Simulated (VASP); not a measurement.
# Adsorption of H2O on Si(100), buckled dimers, part 4 of 10

Aim: how strongly H2O binds to Si(100), buckled dimers, and how it shifts the vacuum level. The molecule starts over a lower dimer atom site, upright.

VASP 6.6.1, plane waves and PAW; the level of theory is named at each step.

So far. Step 4 (The free molecule): The run ended after 4 ionic steps, 0.001 eV below its first step, once the forces on the free atoms met EDIFFG = -0.03. Step 4 (The free molecule): Energy at zero smearing: -14.23276 eV.

## Step 5: The molecule on the surface

This step: PBE with D3(BJ); plane waves and PAW (Si, H, O) (VASP 6.6.1).

System of this step: Si(100), buckled dimers. The cell holds 35 atoms: 24 Si, 10 H and 1 O. Its edges and angles: a = 7.707 Å, b = 7.707 Å, c = 25.112 Å, α = 90.0°, β = 90.0°, γ = 90.0°. It derives from Si. six layers of Si with buckled dimers on top and H below. Vacuum lies along c.

The molecule is set on the slab as cut, not on the relaxed one, and relaxes with the free layers. ISYM = 0 lifts the symmetry, but a start on a mirror plane can still stay on it.

Contents of INCAR:

```
SYSTEM = Si24H10O
PREC = Normal
ENCUT = 400
EDIFF = 1E-05
NELM = 120
ISMEAR = 0
SIGMA = 0.05
LREAL = Auto
ALGO = Fast
GGA = PE
IVDW = 12
LORBIT = 11
LWAVE = .FALSE.
LCHARG = .FALSE.
KPAR = 4
NCORE = 2
IBRION = 2
NSW = 70
ISIF = 2
EDIFFG = -0.05
POTIM = 0.4
MAXMIX = 40
IDIPOL = 3
LDIPOL = .TRUE.
DIPOL = 0.5 0.5 0.453
ISYM = 0
```

Contents of POSCAR:

```
Si24H10O
1.0
    7.7074639149      0.0000000000      0.0000000000
    0.0000000000      7.7074639149      0.0000000000
    0.0000000000      0.0000000000     25.1115790000
Si H O
24 10 1
Selective dynamics
Direct
    0.0000000000      0.0000000000      0.3385995800  F F F
    0.5000000000      0.0000000000      0.3385995800  F F F
    0.0000000000      0.5000000000      0.3385995800  F F F
    0.5000000000      0.5000000000      0.3385995800  F F F
    0.2500000000      0.0000000000      0.3928574100  F F F
    0.7500000000      0.0000000000      0.3928574100  F F F
    0.2500000000      0.5000000000      0.3928574100  F F F
    0.7500000000      0.5000000000      0.3928574100  F F F
    0.2500000000      0.2500000000      0.4471152500  T T T
    0.7500000000      0.2500000000      0.4471152500  T T T
    0.2500000000      0.7500000000      0.4471152500  T T T
    0.7500000000      0.7500000000      0.4471152500  T T T
    0.0000000000      0.2500000000      0.5013730900  T T T
    0.5000000000      0.2500000000      0.5013730900  T T T
    0.0000000000      0.7500000000      0.5013730900  T T T
    0.5000000000      0.7500000000      0.5013730900  T T T
    0.0000000000      0.0000000000      0.5556309300  T T T
    0.5000000000      0.0000000000      0.5556309300  T T T
    0.0000000000      0.5000000000      0.5556309300  T T T
    0.5000000000      0.5000000000      0.5556309300  T T T
    0.2500000000      0.0973082700      0.6218354500  T T T
    0.7500000000      0.0973082700      0.5939598600  T T T
    0.2500000000      0.4026917300      0.5939598600  T T T
    0.7500000000      0.4026917300      0.6218354500  T T T
    0.0000000000      0.1430561400      0.2986670000  F F F
    0.0000000000      0.8569438600      0.2986670000  F F F
    0.5000000000      0.1430561400      0.2986670000  F F F
    0.5000000000      0.8569438600      0.2986670000  F F F
    0.0000000000      0.6430561400      0.2986670000  F F F
    0.0000000000      0.3569438600      0.2986670000  F F F
    0.5000000000      0.6430561400      0.2986670000  F F F
    0.5000000000      0.3569438600      0.2986670000  F F F
    0.2500000000      0.5017176900      0.7013330000  T T T
    0.2500000000      0.3036657700      0.7013330000  T T T
    0.2500000000      0.4026917300      0.6775866200  T T T
```

Contents of KPOINTS:

```
Automatic mesh
0
Gamma
3 3 1
0 0 0
```

Potentials, in the order of the species: Si, H and O (PBE family, release 64).

Started as:

```sh
$ mpirun -np 8 vasp_std
```

The log of the run:

```text
[banner, memory and clock lines left out]
running    8 mpi-ranks, on    1 nodes
[...]
LDA part: xc-table for (Slater+PW92), standard interpolation
 POSCAR, INCAR and KPOINTS ok, starting setup
[...]
entering main loop
       N       E                     dE             d eps       ncg     rms          rms(c)
DAV:   1     0.550563765593E+03    0.55056E+03   -0.31954E+04   740   0.900E+02
DAV:   2    -0.936047045003E+02   -0.64417E+03   -0.62083E+03  1012   0.192E+02
DAV:   3    -0.168033044988E+03   -0.74428E+02   -0.73625E+02   920   0.678E+01
DAV:   4    -0.170719392300E+03   -0.26863E+01   -0.26706E+01   984   0.145E+01
[...]
RMM:  21    -0.163777000366E+03   -0.41053E-04   -0.31938E-06   332   0.350E-03    0.877E-04
RMM:  22    -0.163777039507E+03   -0.39140E-04   -0.50003E-06   352   0.344E-03    0.582E-04
RMM:  23    -0.163777042850E+03   -0.33429E-05   -0.61343E-07   212   0.227E-03
   1 F= -.17009865E+03 E0= -.17009864E+03  d E =-.170099E+03
[... from here on, the cycles between the ionic steps are left out ...]
   2 F= -.17070191E+03 E0= -.17070191E+03  d E =-.603264E+00
   6 F= -.17122413E+03 E0= -.17122413E+03  d E =-.712001E-01
  11 F= -.17141647E+03 E0= -.17141647E+03  d E =-.709747E-01
  16 F= -.17147688E+03 E0= -.17147688E+03  d E =-.456203E-01
  21 F= -.17151471E+03 E0= -.17151471E+03  d E =-.174007E-01
  26 F= -.17153132E+03 E0= -.17153132E+03  d E =-.395304E-02
  31 F= -.17154536E+03 E0= -.17154536E+03  d E =-.364806E-02
  36 F= -.17155969E+03 E0= -.17155969E+03  d E =-.350548E-02
  41 F= -.17156870E+03 E0= -.17156870E+03  d E =-.772503E-02
  46 F= -.17157510E+03 E0= -.17157510E+03  d E =-.199493E-02
  51 F= -.17157957E+03 E0= -.17157957E+03  d E =-.404749E-02
  56 F= -.17158288E+03 E0= -.17158288E+03  d E =-.552914E-03
  61 F= -.17158553E+03 E0= -.17158553E+03  d E =-.863998E-03
  66 F= -.17158779E+03 E0= -.17158779E+03  d E =-.226234E-02
  69 F= -.17158858E+03 E0= -.17158858E+03  d E =-.786385E-03
  70 F= -.17158887E+03 E0= -.17158887E+03  d E =-.107510E-02
[...]
```

It took 37 min on 8 MPI ranks of Intel Xeon Platinum 8488C (Sapphire Rapids), shared host; peak memory 3.9 GiB.

Parts of OUTCAR (step 5):

```text
 Edisp (eV)   -6.32124

 dipolmoment           0.000000      0.000000     -0.451711 electrons x Angstroem

 k-point     1 :       0.0000    0.0000    0.0000
  band No.  band energies     occupation
    ...
     52      -1.7326      2.00000
     53      -1.6280      2.00000
     54      -1.6145      2.00000
     55      -1.4478      2.00000
     56      -1.3559      2.00000
     57      -0.6311      0.00000
     58       0.0544      0.00000
     59       0.1396      0.00000
     60       0.2669      0.00000
     61       0.5056      0.00000
    ...

 Edisp (eV)   -6.32153

  Total      -4.83361     4.79350    -5.46831    -0.00001     0.89110    -0.00005
  in kB      -5.19141     5.14832    -5.87310    -0.00001     0.95707    -0.00005
  external pressure =       -1.97 kB  Pullay stress =        0.00 kB

 POSITION                                       TOTAL-FORCE (eV/Angst)
 -----------------------------------------------------------------------------------
      0.00000      0.00000      8.50277        -0.013289     -0.162844     -0.319139
      3.85373      0.00000      8.50277         0.013288     -0.162844     -0.319138
      0.00000      3.85373      8.50277        -0.008436      0.146932     -0.320287
      3.85373      3.85373      8.50277         0.008436      0.146934     -0.320287
      1.92687      0.00000      9.86527        -0.000002     -0.454228     -0.310046
      5.78060      0.00000      9.86527         0.000004     -0.319230     -0.378099
      1.92687      3.85373      9.86527        -0.000000      0.258560     -0.343088
      5.78060      3.85373      9.86527         0.000000      0.378063     -0.370144
      1.92687      1.91910     11.15066        -0.000000      0.002899     -0.002428
      5.78060      1.92886     11.14507         0.000002      0.005365      0.016267
      1.92687      5.76633     11.28420         0.000003      0.020467      0.003584
      5.78060      5.78534     11.27527        -0.000003      0.007897      0.013768
      7.70329      1.93242     12.45133         0.010685     -0.006211      0.010857
      3.85791      1.93242     12.45133        -0.010687     -0.006208      0.010862
[...]
-----------------------------------------------------------------------------------
    total drift:                                0.000004     -0.000788     -0.039724

  FREE ENERGIE OF THE ION-ELECTRON SYSTEM (eV)
  ---------------------------------------------------
  free  energy   TOTEN  =      -171.5888662490 eV

  energy  without entropy=     -171.5888662490  energy(sigma->0) =     -171.58886625

 vacuum level on the upper side and lower side of the slab         2.416         3.814

[... 3 parts as in an earlier step ...]

[... 12 further parts left out ...]
[key lines of the parts left out:]
E-fermi :  -0.9302
```

The steps of the relaxation (22 of 70):

| step | energy less that of the first step (eV) | largest force (eV/Å) |
| --- | --- | --- |
| 1 | 0.0000 | 2.0817 |
| 4 | -0.9660 | 2.8705 |
| 8 | -1.2162 | 0.9523 |
| 11 | -1.3178 | 0.4088 |
| 14 | -1.3448 | 0.4667 |
| 17 | -1.3827 | 0.7341 |
| 21 | -1.4161 | 0.2817 |
| 24 | -1.4263 | 0.3072 |
| 27 | -1.4329 | 0.4474 |
| 31 | -1.4467 | 0.1607 |
| 34 | -1.4548 | 0.2570 |
| 37 | -1.4621 | 0.1922 |
| 40 | -1.4657 | 0.1773 |
| 44 | -1.4730 | 0.1464 |
| 47 | -1.4769 | 0.2024 |
| 50 | -1.4802 | 0.2735 |
| 54 | -1.4830 | 0.1902 |
| 57 | -1.4847 | 0.1235 |
| 60 | -1.4867 | 0.1241 |
| 63 | -1.4879 | 0.1906 |
| 67 | -1.4894 | 0.0585 |
| 70 | -1.4902 | 0.2106 |

The atoms that moved most (Å):

| atom | dx | dy | dz | length |
| --- | --- | --- | --- | --- |
| H33 | 0.000 | 0.310 | -0.305 | 0.435 |
| H34 | 0.000 | 0.179 | -0.332 | 0.377 |
| O35 | 0.000 | 0.263 | -0.244 | 0.359 |
| Si22 | 0.000 | 0.224 | -0.219 | 0.314 |
| Si21 | 0.000 | -0.134 | -0.233 | 0.268 |
| Si24 | 0.000 | 0.117 | -0.191 | 0.224 |
| Si23 | 0.000 | -0.147 | -0.073 | 0.164 |
| Si20 | 0.107 | -0.112 | -0.001 | 0.155 |

The relaxed structure:

```xyz
35
Lattice="7.7075 0.0000 0.0000 0.0000 7.7075 0.0000 0.0000 0.0000 25.1116" Properties=species:S:1:pos:R:3
Si    0.0000    0.0000    8.5028
Si    3.8537    0.0000    8.5028
Si    0.0000    3.8537    8.5028
Si    3.8537    3.8537    8.5028
Si    1.9269    0.0000    9.8653
Si    5.7806    0.0000    9.8653
Si    1.9269    3.8537    9.8653
Si    5.7806    3.8537    9.8653
Si    1.9269    1.9191   11.1507
Si    5.7806    1.9289   11.1451
Si    1.9269    5.7663   11.2842
Si    5.7806    5.7853   11.2753
Si   -0.0042    1.9324   12.4513
Si    3.8579    1.9324   12.4513
Si   -0.0069    5.7647   12.6830
Si    3.8606    5.7647   12.6830
Si    0.1051    0.0798   13.9439
Si    3.7486    0.0798   13.9439
Si   -0.1074    3.7419   13.9521
Si    3.9612    3.7419   13.9521
Si    1.9269    0.6165   15.3824
Si    5.7806    0.9740   14.6959
Si    1.9269    2.9564   14.8425
Si    5.7806    3.2212   15.4243
H     0.0000    1.1026    7.5000
H     0.0000    6.6049    7.5000
H     3.8537    1.1026    7.5000
H     3.8537    6.6049    7.5000
H     0.0000    4.9563    7.5000
H     0.0000    2.7511    7.5000
H     3.8537    4.9563    7.5000
H     3.8537    2.7511    7.5000
H     1.9269    4.1774   17.3065
H     1.9269    2.5199   17.2797
O     1.9269    3.3665   16.7708
```

The run used up its steps with a largest force of 0.21 eV/Å at its last finished step, so it is continued.

## Step 6: Going on with the relaxation

The relaxation goes on from its last finished geometry.

Changes to INCAR since step 5:

```diff
@@ -20,3 +20,3 @@
 EDIFFG = -0.05
-POTIM = 0.4
+POTIM = 0.25
 MAXMIX = 40
```

Contents of POSCAR:

```
Si24H10O
1.0
    7.7074639149      0.0000000000      0.0000000000
    0.0000000000      7.7074639149      0.0000000000
    0.0000000000      0.0000000000     25.1115790000
Si H O
24 10 1
Selective dynamics
Direct
    0.0000000000      0.0000000000      0.3385995800  F F F
    0.5000000000      0.0000000000      0.3385995800  F F F
    0.0000000000      0.5000000000      0.3385995800  F F F
    0.5000000000      0.5000000000      0.3385995800  F F F
    0.2500000000      0.0000000000      0.3928574100  F F F
    0.7500000000      0.0000000000      0.3928574100  F F F
    0.2500000000      0.5000000000      0.3928574100  F F F
    0.7500000000      0.5000000000      0.3928574100  F F F
    0.2500000355      0.2489918865      0.4440446211  T T T
    0.7500000857      0.2502582506      0.4438217841  T T T
    0.2499999658      0.7481492932      0.4493623906  T T T
    0.7500000421      0.7506154233      0.4490069569  T T T
    0.9994578940      0.2507205287      0.4958402510  T T T
    0.5005422715      0.2507204322      0.4958401968  T T T
    0.9991026400      0.7479319682      0.5050674223  T T T
    0.5008973803      0.7479320232      0.5050673973  T T T
    0.0136386445      0.0103480084      0.5552786972  T T T
    0.4863612486      0.0103479948      0.5552786901  T T T
    0.9860630276      0.4854964752      0.5556036700  T T T
    0.5139370566      0.4854964428      0.5556035578  T T T
    0.2499999264      0.0799869074      0.6125599776  T T T
    0.7499999335      0.1263739924      0.5852254084  T T T
    0.2500001326      0.3835768571      0.5910635292  T T T
    0.7499999298      0.4179350450      0.6142289713  T T T
    0.0000000000      0.1430561400      0.2986670000  F F F
    0.0000000000      0.8569438600      0.2986670000  F F F
    0.5000000000      0.1430561400      0.2986670000  F F F
    0.5000000000      0.8569438600      0.2986670000  F F F
    0.0000000000      0.6430561400      0.2986670000  F F F
    0.0000000000      0.3569438600      0.2986670000  F F F
    0.5000000000      0.6430561400      0.2986670000  F F F
    0.5000000000      0.3569438600      0.2986670000  F F F
    0.2500009377      0.5419965139      0.6891834194  T T T
    0.2500004947      0.3269477153      0.6881167603  T T T
    0.2500024406      0.4367859086      0.6678508919  T T T
```

KPOINTS is that of step 5.

Started as:

```sh
$ mpirun -np 8 vasp_std
```

The log of the run:

```text
[... set-up lines as in an earlier step ...]
 entering main loop
       N       E                     dE             d eps       ncg     rms          rms(c)
DAV:   1     0.557748381856E+03    0.55775E+03   -0.32007E+04   740   0.901E+02
DAV:   2    -0.955658739503E+02   -0.65331E+03   -0.63003E+03  1024   0.193E+02
DAV:   3    -0.169712870298E+03   -0.74147E+02   -0.73477E+02   952   0.683E+01
DAV:   4    -0.172272160196E+03   -0.25593E+01   -0.25469E+01   976   0.143E+01
DAV:   5    -0.172378054702E+03   -0.10589E+00   -0.10584E+00  1088   0.285E+00    0.204E+01
RMM:   6    -0.167018338071E+03    0.53597E+01   -0.83574E+00   741   0.664E+00    0.116E+01
RMM:   7    -0.165395543766E+03    0.16228E+01   -0.71098E+00   750   0.628E+00    0.291E+00
RMM:   8    -0.165273477225E+03    0.12207E+00   -0.10025E+00   814   0.275E+00    0.834E-01
RMM:   9    -0.165258055146E+03    0.15422E-01   -0.23512E-01   881   0.127E+00    0.457E-01
RMM:  10    -0.165257874433E+03    0.18071E-03   -0.66280E-02   882   0.664E-01    0.235E-01
RMM:  11    -0.165257776390E+03    0.98043E-04   -0.22568E-02   966   0.342E-01    0.125E-01
RMM:  12    -0.165260817996E+03   -0.30416E-02   -0.84583E-03   907   0.200E-01    0.694E-02
RMM:  13    -0.165262215362E+03   -0.13974E-02   -0.31657E-03   802   0.135E-01    0.536E-02
RMM:  14    -0.165264623881E+03   -0.24085E-02   -0.11389E-03   922   0.786E-02    0.315E-02
RMM:  15    -0.165265778177E+03   -0.11543E-02   -0.55604E-04   828   0.556E-02    0.186E-02
RMM:  16    -0.165266733306E+03   -0.95513E-03   -0.19616E-04   723   0.314E-02    0.858E-03
RMM:  17    -0.165266856792E+03   -0.12349E-03   -0.85659E-05   619   0.190E-02    0.525E-03
RMM:  18    -0.165267054306E+03   -0.19751E-03   -0.36341E-05   513   0.124E-02    0.296E-03
RMM:  19    -0.165267153156E+03   -0.98851E-04   -0.17435E-05   492   0.741E-03    0.206E-03
RMM:  20    -0.165267276215E+03   -0.12306E-03   -0.17179E-05   483   0.654E-03    0.184E-03
RMM:  21    -0.165267293032E+03   -0.16817E-04   -0.33502E-06   378   0.354E-03    0.103E-03
RMM:  22    -0.165267340659E+03   -0.47627E-04   -0.51056E-06   339   0.349E-03    0.586E-04
RMM:  23    -0.165267343687E+03   -0.30281E-05   -0.51204E-07   216   0.235E-03
   1 F= -.17158887E+03 E0= -.17158887E+03  d E =-.171589E+03
 curvature:   0.00 expect dE= 0.000E+00 dE for cont linesearch  0.000E+00
 trial: gam= 0.00000 g(F)=  0.232E-02 g(S)=  0.000E+00 ort = 0.000E+00 (trialstep = 0.100E+01)
 search vector abs. value=  0.232E-02
 bond charge predicted
       N       E                     dE             d eps       ncg     rms          rms(c)
DAV:   1    -0.165267027132E+03    0.31353E-03   -0.17189E-01   760   0.110E+00    0.108E-01
RMM:   2    -0.165267148508E+03   -0.12138E-03   -0.42613E-03   897   0.160E-01    0.578E-02
RMM:   3    -0.165267080718E+03    0.67789E-04   -0.66673E-04   859   0.687E-02    0.231E-02
RMM:   4    -0.165267173067E+03   -0.92348E-04   -0.14267E-04   650   0.315E-02    0.839E-03
RMM:   5    -0.165267194897E+03   -0.21830E-04   -0.18883E-05   485   0.133E-02    0.370E-03
RMM:   6    -0.165267200510E+03   -0.56130E-05   -0.52749E-06   449   0.691E-03
   2 F= -.17158855E+03 E0= -.17158855E+03  d E =0.315864E-03
[...]
3 F= -.17158938E+03 E0= -.17158938E+03  d E =-.507900E-03
 curvature:  -0.22 expect dE=-0.770E-04 dE for cont linesearch -0.292E-06
 trial: gam= 0.17231 g(F)=  0.345E-03 g(S)=  0.000E+00 ort =-0.552E-04 (trialstep = 0.889E+00)
 search vector abs. value=  0.395E-03
 bond charge predicted
       N       E                     dE             d eps       ncg     rms          rms(c)
DAV:   1    -0.165268349283E+03   -0.42250E-03   -0.44481E-03   846   0.191E-01    0.222E-02
RMM:   2    -0.165268346083E+03    0.31999E-05   -0.19512E-04   754   0.403E-02    0.152E-02
RMM:   3    -0.165268361800E+03   -0.15717E-04   -0.48500E-05   528   0.205E-02    0.170E-02
RMM:   4    -0.165268361195E+03    0.60535E-06   -0.91921E-06   460   0.927E-03
   4 F= -.17158963E+03 E0= -.17158963E+03  d E =-.249805E-03
 trial-energy change:   -0.000250  1 .order   -0.000257   -0.000299   -0.000215
 step:   3.1623(harm=  3.1623)  dis= 0.00466  next Energy=  -171.589907 (dE=-0.531E-03)
 reached required accuracy - stopping structural energy minimisation
```

The job ended after 2.5 min (8 MPI ranks; peak memory 3.8 GiB).

OUTCAR, selected parts (step 6):

```text
   NELECT =     112.0000    total number of electrons

 Edisp (eV)   -6.32145

 dipolmoment           0.000000      0.000000     -0.453191 electrons x Angstroem

 E-fermi :  -0.9133

 k-point     1 :       0.0000    0.0000    0.0000
  band No.  band energies     occupation
    ...
     52      -1.7317      2.00000
     53      -1.6271      2.00000
     54      -1.6154      2.00000
     55      -1.4470      2.00000
     56      -1.3551      2.00000
     57      -0.6303      0.00000
     58       0.0551      0.00000
     59       0.1404      0.00000
     60       0.2691      0.00000
     61       0.5039      0.00000
    ...

 Edisp (eV)   -6.32127

  Total      -4.84017     4.66626    -5.52408     0.00000     0.77906    -0.00004
  in kB      -5.19845     5.01167    -5.93299     0.00000     0.83673    -0.00005
  external pressure =       -2.04 kB  Pullay stress =        0.00 kB

 POSITION                                       TOTAL-FORCE (eV/Angst)
 -----------------------------------------------------------------------------------
      0.00000      0.00000      8.50277        -0.013520     -0.162693     -0.318452
      3.85373      0.00000      8.50277         0.013527     -0.162692     -0.318444
      0.00000      3.85373      8.50277        -0.008495      0.147221     -0.319567
      3.85373      3.85373      8.50277         0.008501      0.147219     -0.319554
      1.92687      0.00000      9.86527         0.000001     -0.451205     -0.311033
      5.78060      0.00000      9.86527         0.000000     -0.315965     -0.373927
      1.92687      3.85373      9.86527         0.000011      0.263368     -0.340667
      5.78060      3.85373      9.86527        -0.000006      0.379823     -0.365783
      1.92687      1.91918     11.15056         0.000007      0.001670     -0.002469
      5.78060      1.92903     11.14561         0.000001      0.002988      0.011807
      1.92687      5.76700     11.28436         0.000010      0.012620      0.005693
      5.78060      5.78560     11.27577        -0.000011      0.005113      0.012851
      7.70365      1.93222     12.45167         0.008693     -0.004215      0.003002
      3.85755      1.93222     12.45167        -0.008699     -0.004220      0.003007
      7.70074      5.76507     12.68383         0.003863      0.008463      0.017895
      3.86045      5.76507     12.68383        -0.003855      0.008456      0.017893
      0.10486      0.08040     13.94409        -0.003434      0.012636      0.007015
      3.74887      0.08040     13.94409         0.003450      0.012642      0.007007
      7.60051      3.74143     13.95222         0.012001     -0.007244      0.002773
      3.96069      3.74143     13.95222        -0.011997     -0.007237      0.002773
      1.92687      0.61679     15.38236        -0.000011      0.008343      0.002012
      5.78060      0.97447     14.69556        -0.000005      0.011972     -0.006253
      1.92687      2.95689     14.84396        -0.000004      0.009381      0.036747
      5.78060      3.22114     15.42325         0.000002     -0.000832     -0.024015
[...]
-----------------------------------------------------------------------------------
    total drift:                               -0.000065     -0.009274     -0.047116

  FREE ENERGIE OF THE ION-ELECTRON SYSTEM (eV)
  ---------------------------------------------------
  free  energy   TOTEN  =      -171.5896264054 eV

  energy  without entropy=     -171.5896264054  energy(sigma->0) =     -171.58962641

 vacuum level on the upper side and lower side of the slab         2.463         3.843

[... 6 parts as in an earlier step ...]

[... 8 further parts left out ...]
```

No atom moved by 0.005 Å in the relaxation.

Numbers from this step:

```yaml
electronic_cycles: 37
electrons: 112
free_energy_toten: -171.5896 eV
fermi_energy: -0.9133 eV
dipole_moment: 0, 0, -0.4532 e·Å
gap_on_the_k_mesh: 0.5505 eV
least_direct_gap_on_the_k_mesh: 0.7111 eV
```

The run ended after 4 ionic steps, 0.001 eV below its first step, once the forces on the free atoms met EDIFFG = -0.05.

(Part 4 of 10 ends here.)

[Lines on the potential files, build, host, timing and source positions are cut from VASP's logs without a mark.]

[Logs are printed without paths, hosts, clocks, repeated set-up lines and the standing remarks that a program may print on its own settings, such as how far it seeks lower states.]

[Hosts, paths, dates, database ids (printed as entryN), source tags and the programs' standing remarks are cut or masked in the printed files.]

[Runs that stopped without an error message from VASP are left out.]

[In band tables of VASP the shares of atoms and orbitals are scaled to a sum of 1 inside the atoms' spheres.]
